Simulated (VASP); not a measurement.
These are LDA (Ceperley-Alder, Perdew-Zunger), VASP's LDA PAW potentials (set 64) (plane waves; VASP) settings.

VASP input:

File KPOINTS:
```
Automatic mesh
0
G
1 1 1
```

INCAR:
```
ALGO = Normal
EDIFF = 1E-6
ENCUT = 520
ISMEAR = 0
ISPIN = 2
ISYM = 0
LASPH = .TRUE.
LCHARG = .FALSE.
LMAXMIX = 4
LORBIT = 10
LREAL = .FALSE.
LWAVE = .TRUE.
MAGMOM = 1
NELM = 100
NUPDOWN = 1
PREC = Normal
SIGMA = 0.01
SYSTEM = Br atom
```

### POSCAR
```
Br atom
12.0
  1.0000000000   0.0000000000   0.0000000000
  0.0000000000   1.0416666667   0.0000000000
  0.0000000000   0.0000000000   1.0833333333
Br
1
Cartesian
  0.0000000000   0.0000000000   0.0000000000
```

POTCAR, in this order: Br (LDA.64 set). Program: vasp_gam.

**Question.** What will the output report for the number of irreducible k-points (NKPTS), largest plane-wave count, FFT grid (NGX, NGY, NGZ)?

**Answer.** 
| Quantity | Value |
|---|---|
| number of irreducible k-points (NKPTS) | 1 |
| largest plane-wave count | 26244 |
| FFT grid (NGX, NGY, NGZ) | 70 × 70 × 80 |

The cell is a free atom in a box.
